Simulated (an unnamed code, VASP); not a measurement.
# Cross-check of Pb (Pb(100) film of 5 layers) between VASP and the unnamed code, part 2 of 2

Wanted: the spread between two codes on one cell, functional and k mesh. Of the first pair: The structure shown is the start of the unnamed-code relaxation below; VASP solves that cell, so the two are compared at the walk's first step.

VASP 6.6.1 and the unnamed code.

So far: Starting point; the unnamed code: relaxation, LDA; VASP: single point, LDA, start cell, pair 1.

## (3) VASP: single point, LDA, start cell, pair 1 (continued)

Level of this step: LDA; plane waves and PAW (Pb_d) (VASP).

Numbers of over 12 decimals in the logs are rounded to 6 here.

OUTCAR, selected parts (step 3):

```text
ion  position               nearest neighbor table
   1  0.000  0.000  0.126-   2 3.50   2 3.50   2 3.50   2 3.50
   2  0.500  0.500  0.183-   3 3.50   3 3.50   3 3.50   3 3.50   1 3.50   1 3.50   1 3.50   1 3.50

  LATTYP: Found a simple tetragonal cell.
 ALAT       =     3.5001800000
 C/A-ratio  =    12.4565022370

 Subroutine GETGRP returns: Found 16 space group operations
 (whereof  8 operations were pure point group operations)

The static configuration has the point symmetry C_4v.
 The point group associated with its full space group is D_4h.

 Found     15 irreducible k-points:

   k-points           NKPTS =     15   k-points in BZ     NKDIM =     15   number of bands    NBANDS=     43

   dimension x,y,z NGX =    24 NGY =   24 NGZ =  288
   dimension x,y,z NGXF=    48 NGYF=   48 NGZF=  576

   ENCUT  =  400.0 eV  29.40 Ry    5.42 a.u.   5.71  5.71 71.10*2*pi/ulx,y,z

   NELECT =      70.0000    total number of electrons

 k-points in reciprocal lattice and weights: Automatic mesh
   0.00000000  0.00000000  0.00000000       0.016
   0.12500000  0.00000000  0.00000000       0.062
   0.25000000  0.00000000  0.00000000       0.062
   0.37500000  0.00000000  0.00000000       0.062
   0.50000000  0.00000000  0.00000000       0.031
   0.12500000  0.12500000  0.00000000       0.062
   0.25000000  0.12500000  0.00000000       0.125
   0.37500000  0.12500000  0.00000000       0.125
   0.50000000  0.12500000  0.00000000       0.062
[...]
0.50000000  0.37500000  0.00000000       0.062
   0.50000000  0.50000000  0.00000000       0.016

 dipolmoment           0.000000      0.000000     -0.000001 electrons x Angstroem

 average (electrostatic) potential at core
       1 -98.2931       2 -98.2410       3 -98.3535       4 -98.2410       5 -98.2931

 E-fermi :  -0.9071

 k-point     1 :       0.0000    0.0000    0.0000
  band No.  band energies     occupation
    ...
     28     -10.8180      2.00000
     29      -9.5340      2.00000
     30      -8.2478      2.00000
     31      -3.5532      2.00000
     32      -1.9791      2.00000
     33      -0.0229      0.00000
     34       1.3918      0.00000
     35       1.3918      0.00000
     36       1.8731      0.00000
     37       2.1706      0.00000
    ...

 k-point     2 :       0.1250    0.0000    0.0000
  band No.  band energies     occupation
    ...
     28     -10.6345      2.00000
     29      -9.3840      2.00000
     30      -8.1702      2.00000
     31      -3.3472      2.00000
     32      -2.0378      2.00000
     33      -0.6486      0.00026
     34       0.1313      0.00000
     35       0.7385      0.00000
     36       1.3986      0.00000
     37       1.6221      0.00000
    ...

 k-point     3 :       0.2500    0.0000    0.0000
  band No.  band energies     occupation
    ...
     30      -8.0634      2.00000
     31      -3.0543      2.00000
     32      -2.9263      2.00000
     33      -2.1830      2.00000
     34      -1.6336      2.00000
     35      -0.3795      0.00000
     36      -0.2355      0.00000
     37       1.3304      0.00000
     38       1.6217      0.00000
     39       2.2884      0.00000
    ...

  Total       -3.9610455     -3.9610455     -1.8283740      0.0000000     -0.0000000      0.0000000
  in kB      -11.8810046    -11.8810046     -5.4841379      0.0000000     -0.0000000      0.0000000
  external PRESSURE =      -9.7487157 kB  Pullay stress =       0.0000000 kB

  energy-cutoff  :      400.00
  volume of cell :      534.15
      direct lattice vectors                 reciprocal lattice vectors
     3.500180000  0.000000000  0.000000000     0.285699593  0.000000000  0.000000000
     0.000000000  3.500180000  0.000000000     0.000000000  0.285699593  0.000000000
     0.000000000  0.000000000 43.600000000     0.000000000  0.000000000  0.022935780

 POSITION                                       TOTAL-FORCE (eV/Angst)
 -----------------------------------------------------------------------------------
      0.00000      0.00000      5.50000         0.000000     -0.000000      0.428061
      1.75009      1.75009      7.97500         0.000000     -0.000000     -0.503901
      0.00000      0.00000     10.45000        -0.000000      0.000000     -0.000000
      1.75009      1.75009     12.92500         0.000000     -0.000000      0.503901
      0.00000      0.00000     15.40000         0.000000     -0.000000     -0.428061
 -----------------------------------------------------------------------------------
    total drift:                                0.000000     -0.000000     -0.000058

  FREE ENERGIE OF THE ION-ELECTRON SYSTEM (eV)
  ---------------------------------------------------
  free  energy   TOTEN  =       -20.3657677517 eV

  energy  without entropy=      -20.3466810806  energy(sigma->0) =      -20.35622442

 vacuum level on the upper side and lower side of the slab         3.130         3.130

 total charge
# of ion       s       p       d       tot
------------------------------------------
    1        1.395   0.723   9.800  11.918
    2        1.405   0.753   9.806  11.964
    3        1.408   0.750   9.804  11.962
    4        1.405   0.753   9.806  11.964
    5        1.395   0.723   9.800  11.918
--------------------------------------------------
tot          7.008   3.703  49.016  59.727

[... 3 further parts left out ...]
```

The run ends at a pressure of -0.97 GPa, with forces up to 0.50 eV/Å.

## (4) Side by side

Known differences besides the potentials themselves: the unnamed code cuts the interaction across the vacuum, VASP repeats the sheet with a dipole correction (LDIPOL); the cutoff is 420 eV in the unnamed code and 400 eV in VASP; VASP's log shows a relativistic correction to its local exchange, the unnamed code's none. Total energies have different zeros and are not compared.

Forces (eV/Å; atoms numbered as in POSCAR):

```tsv
atom	unnamed code x, y, z	VASP x, y, z
Pb1	0.000, 0.000, 0.439	0.000, 0.000, 0.428
Pb2	0.000, 0.000, -0.505	0.000, 0.000, -0.504
Pb3	0.000, 0.000, 0.000	0.000, 0.000, 0.000
Pb4	0.000, 0.000, 0.505	0.000, 0.000, 0.504
Pb5	0.000, 0.000, -0.439	0.000, 0.000, -0.428
```

The forces differ by 3.9 meV/Å r.m.s., which is 1.6 % of the r.m.s. force of 0.241 eV/Å (both taken over all components). Where the cell holds vacuum, a pressure given here is an average over it and none of the material.

## (5) the unnamed code: relaxation, LDA

This run makes the geometry at which the two programs are then compared.

The structure compared here is the end of the unnamed-code relaxation.

This is the run of step 2 again, met here at its other cell.

## (6) VASP: single point, LDA, relaxed cell, pair 2

The same cell, functional (in two slightly different forms), mesh and smearing now go to VASP, with its own data sets.

INCAR

```
SYSTEM = Pb
PREC = Accurate
ENCUT = 400
EDIFF = 1E-06
NELM = 120
ISMEAR = 0
SIGMA = 0.1
LREAL = .FALSE.
ALGO = Normal
GGA = PW92
NBANDS = 43
LORBIT = 11
LWAVE = .FALSE.
LCHARG = .FALSE.
ISIF = 2
LDIPOL = .TRUE.
IDIPOL = 3
DIPOL = 0.5 0.5 0.24
LVHAR = .TRUE.
LASPH = .TRUE.
GGA_COMPAT = .FALSE.
NELMDL = -8
KPAR = 2
```

POSCAR

```
Pb
1.0
    3.3480952174      0.0000000000      0.0000000000
    0.0000000000      3.3480952174      0.0000000000
    0.0000000000      0.0000000000     43.6000003960
Pb
5
Direct
    0.0000000000      0.0000000000      0.1239136984
    0.5000000000      0.5000000000      0.1784658311
    0.0000000000      0.0000000000      0.2396788969
    0.5000000000      0.5000000000      0.3008919627
    0.0000000000      0.0000000000      0.3554440954
```

KPOINTS

```
Automatic mesh
0
Gamma
8 8 1
0 0 0
```

The projector-augmented-wave data sets are Pb_d (LDA family, release 64).

On the command line:

```bash
mpirun -np 2 vasp_std
```

Log:

```text
[banner, memory and clock lines left out]
running    2 mpi-ranks, on    1 nodes
[...]
[... a notice as in an earlier step ...]

 LDA part: xc-table for (Slater(with rela. corr.)+PW92), standard interpolation
 POSCAR, INCAR and KPOINTS ok, starting setup
[...]
entering main loop
       N       E                     dE             d eps       ncg     rms          rms(c)
DAV:   1     0.709934377482E+03    0.70993E+03   -0.28297E+04  1610   0.116E+03
DAV:   2     0.424008961632E+02   -0.66753E+03   -0.66135E+03  1410   0.396E+02
DAV:   3    -0.181267763434E+02   -0.60528E+02   -0.60194E+02  1515   0.171E+02
DAV:   4    -0.207031573448E+02   -0.25764E+01   -0.25742E+01  1604   0.461E+01
[...]
DAV:  25    -0.206037739674E+02   -0.19378E-05   -0.43674E-08   919   0.305E-03    0.173E-04
DAV:  26    -0.206037752107E+02   -0.12434E-05   -0.36479E-08   821   0.112E-03    0.139E-04
DAV:  27    -0.206037755149E+02   -0.30417E-06   -0.10215E-08   832   0.866E-04
   1 F= -.20603776E+02 E0= -.20596344E+02  d E =-.148621E-01
```

Parts of OUTCAR (step 6):

```text
  Total        0.0464119      0.0464119      0.0438883      0.0000000      0.0000000      0.0000000
  in kB        0.1521452      0.1521452      0.1438722      0.0000000      0.0000000      0.0000000
  external PRESSURE =       0.1493875 kB  Pullay stress =       0.0000000 kB

 POSITION                                       TOTAL-FORCE (eV/Angst)
 -----------------------------------------------------------------------------------
      0.00000      0.00000      5.40264         0.000000      0.000000     -0.017382
      1.67405      1.67405      7.78111         0.000000      0.000000      0.008008
      0.00000      0.00000     10.45000         0.000000      0.000000     -0.000000
      1.67405      1.67405     13.11889        -0.000000      0.000000     -0.008008
      0.00000      0.00000     15.49736         0.000000      0.000000      0.017382
 -----------------------------------------------------------------------------------
    total drift:                                0.000000      0.000000      0.000066

  FREE ENERGIE OF THE ION-ELECTRON SYSTEM (eV)
  ---------------------------------------------------
  free  energy   TOTEN  =       -20.6037755149 eV

  energy  without entropy=      -20.5889134055  energy(sigma->0) =      -20.59634446

[... 1 part as in an earlier step ...]

[... 2 further parts left out ...]
[key lines of the parts left out:]
E-fermi :  -0.6292
```

The run ends at a pressure of 0.01 GPa, with forces up to 0.017 eV/Å.

## (7) Differences

The largest component of a force difference here is 17 meV/Å. Where the cell holds vacuum, a pressure given here is an average over it and none of the material.

## (8) Outcome

| Property | Result |
| --- | --- |
| r.m.s. force difference (single point, LDA, start cell, pair 1) | 1.6 % of the r.m.s. force |
| r.m.s. force difference (single point, LDA, relaxed cell, pair 2) | 7.0 meV/Å |

**Reading.** The r.m.s. force difference is 7.0 meV/Å (single point, LDA, relaxed cell, pair 2), within the 12 meV/Å picked in this series as the mark of a large difference. How closely two codes agree says nothing of how well the functional describes the real material.

[Lines on the potential files, build, host, timing and source positions are cut from VASP's logs without a mark.]

[Logs are printed without paths, hosts, clocks, repeated set-up lines and the standing remarks that a program may print on its own settings, such as how far it seeks lower states.]

[Hosts, paths, dates, database ids (printed as entryN), source tags and the programs' standing remarks are cut or masked in the printed files.]

[VASP runs that did not converge can be left out without a line of their own.]
